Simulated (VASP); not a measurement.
# Settings for CdTe: molecular dynamics at constant energy

CdTe, F-43m (no. 216), 8 atoms in the cell. PBE, molecular dynamics; PAW potentials Te, Cd (PBE set). VASP 6.6.1.

Wanted: spread of the conserved energy within 1 meV/atom; rise of the mean potential energy above the start within 2 meV/atom; mean pressure within 0.5 GPa.

Ensemble: NVE; Temperature set (K): 1000.

POSCAR:
```
CdTe
1.0
    6.4100000000      0.0000000000      0.0000000000
    0.0000000000      6.4100000000      0.0000000000
    0.0000000000      0.0000000000      6.4100000000
Te Cd
4 4
Direct
    0.2500000000      0.2500000000      0.2500000000
    0.2500000000      0.7500000000      0.7500000000
    0.7500000000      0.2500000000      0.7500000000
    0.7500000000      0.7500000000      0.2500000000
    0.0000000000      0.0000000000      0.0000000000
    0.0000000000      0.5000000000      0.5000000000
    0.5000000000      0.0000000000      0.5000000000
    0.5000000000      0.5000000000      0.0000000000
```

The series start from Time step (fs): 4; Electronic threshold (eV): 1e-5; Cutoff (eV): 280; k mesh: 2 × 2 × 2; Precision and projection: Accurate, reciprocal space; Electronic algorithm: Normal; Extrapolation between steps: IWAVPR 12, NELMIN 4. Each series keeps the choices made before it, and each single choice may use up half of a tolerance.

## Time step (fs)

| Time step (fs) | Spread of the conserved energy (meV/atom) | Rise of the mean potential energy above the start (meV/atom) | Mean pressure (GPa) | Time (s) |
|---|---|---|---|---|
| 12 | 2.0 | 37.8 | 4.37 | 37 |
| 8 | 0.9 | 38.7 | 4.32 | 56 |
| 6 | 0.6 | 39.3 | 4.30 | 72 |
| 4 | 0.4 | 39.3 | 4.30 | 113 |
| 2 (reference) | 0.2 | 39.6 | 4.29 | 206 |

## Electronic threshold (eV)

| Electronic threshold (eV) | Spread of the conserved energy (meV/atom) | Rise of the mean potential energy above the start (meV/atom) | Mean pressure (GPa) | Time (s) |
|---|---|---|---|---|
| 0.001 | 0.9 | 39.4 | 4.31 | 90 |
| 0.0001 | 0.7 | 39.4 | 4.30 | 137 |
| 1e-5 | 0.6 | 39.3 | 4.30 | 72 |
| 1e-6 | 0.5 | 39.3 | 4.30 | 135 |
| 1e-7 (reference) | 0.5 | 39.3 | 4.30 | 158 |

## Cutoff (eV)

| Cutoff (eV) | Spread of the conserved energy (meV/atom) | Rise of the mean potential energy above the start (meV/atom) | Mean pressure (GPa) | Time (s) |
|---|---|---|---|---|
| 210 | 1.2 | 39.1 | -20.52 | 77 |
| 250 | 0.9 | 39.3 | 1.05 | 94 |
| 280 | 0.9 | 39.4 | 4.31 | 90 |
| 320 | 0.9 | 39.5 | 4.67 | 125 |
| 360 | 0.9 | 39.5 | 4.40 | 124 |
| 400 (reference) | 0.9 | 39.5 | 4.44 | 145 |

## k mesh

| k mesh | Spread of the conserved energy (meV/atom) | Rise of the mean potential energy above the start (meV/atom) | Mean pressure (GPa) | Time (s) |
|---|---|---|---|---|
| 1 × 1 × 1 | 0.8 | 25.9 | 7.29 | 46 |
| 2 × 2 × 2 | 0.9 | 39.4 | 4.31 | 90 |
| 3 × 3 × 3 | 0.9 | 38.8 | 4.01 | 168 |
| 4 × 4 × 4 (reference) | 0.9 | 38.8 | 4.04 | 253 |

## Precision and projection

| Precision and projection | Spread of the conserved energy (meV/atom) | Rise of the mean potential energy above the start (meV/atom) | Mean pressure (GPa) | Time (s) |
|---|---|---|---|---|
| Accurate, reciprocal space | 0.9 | 38.8 | 4.01 | 168 |
| Accurate, Auto | 0.9 | 38.8 | 4.01 | 144 |
| Normal, Auto | 0.8 | 39.3 | 4.05 | 82 |
| Single, Auto | 0.9 | 38.8 | 4.03 | 114 |
| Low, On | 1.8 | 37.7 | 4.10 | 78 |

## Electronic algorithm

| Electronic algorithm | Spread of the conserved energy (meV/atom) | Rise of the mean potential energy above the start (meV/atom) | Mean pressure (GPa) | Time (s) |
|---|---|---|---|---|
| Normal | 0.8 | 39.3 | 4.05 | 82 |
| Fast | 1.7 | 39.0 | 4.03 | 96 |
| VeryFast | 2.5 | 39.5 | 4.02 | 95 |
| All | 3.5 | 39.9 | 4.03 | 111 |

## Extrapolation between steps

| Extrapolation between steps | Spread of the conserved energy (meV/atom) | Rise of the mean potential energy above the start (meV/atom) | Mean pressure (GPa) | Time (s) |
|---|---|---|---|---|
| IWAVPR 12, NELMIN 4 | 0.8 | 39.3 | 4.05 | 82 |
| NELMIN 2 | 1.0 | 39.2 | 4.05 | 75 |
| MAXMIX 40 | 0.8 | 39.2 | 4.05 | 122 |
| IWAVPR 11 | 2.1 | 39.3 | 4.03 | 111 |
| IWAVPR 0 | 10.4 | 37.8 | 4.05 | 142 |
| IWAVPR 13 | 0.7 | 39.2 | 4.05 | 90 |

## Question

The rows run from the loosest to the tightest. For each series: choose the loosest value from which every tighter one stays within half of the tolerance; for a choice without an order, such as the algorithm, keep the first row unless others stay within half of the tolerance and are at least 30 % faster, and then take the fastest.

## Answer

- Time step (fs): 6
- Electronic threshold (eV): 0.001
- Cutoff (eV): 280
- k mesh: 3 × 3 × 3
- Precision and projection: Normal, Auto
- Electronic algorithm: Normal
- Extrapolation between steps: IWAVPR 12, NELMIN 4

## All choices together

| Input | Spread of the conserved energy (meV/atom) | Rise of the mean potential energy above the start (meV/atom) | Mean pressure (GPa) | Time (s) |
|---|---|---|---|---|
| defaults with a 3 fs step (naive) | 0.8 | 11.1 | 6.67 | 34 |
| chosen settings | 0.8 | 39.3 | 4.05 | 82 |
| reference settings throughout | 0.1 | 39.1 | 4.13 | 1429 |

The tolerance is met.

## The input

INCAR:
```
SYSTEM = CdTe
GGA = PE
PREC = Normal
ENCUT = 280
EDIFF = 0.001
NELMIN = 4
NELM = 60
ALGO = Normal
LREAL = Auto
LASPH = .TRUE.
ISMEAR = 0
SIGMA = 0.05
ISYM = 0
LWAVE = .FALSE.
LCHARG = .FALSE.
IBRION = 0
NSW = 27
POTIM = 6.0
TEBEG = 1000
MDALGO = 1
ANDERSEN_PROB = 0.0
ISIF = 2
RANDOM_SEED = 31680 0 0
KPAR = 4
```

KPOINTS:
```
Automatic mesh
0
Gamma
  3 3 3
  0 0 0
```

Commands:
```
cat potpaw_PBE.64/Te/POTCAR potpaw_PBE.64/Cd/POTCAR > POTCAR
mpirun -np 4 vasp_std > vasp.out
```

Limits: 162 fs of 8 atoms are too short for converged averages.

The chosen input took VASP 6.6.1 82 s on 4 cores (Intel Xeon Platinum 8488C (Sapphire Rapids)), a shared host.

## An input that fails: too few electronic steps

It runs to its end, but gives no usable result.

Changed tags against the starting input:
```
- NELMIN = 4
- NELM = 60
+ NELM = 3
```
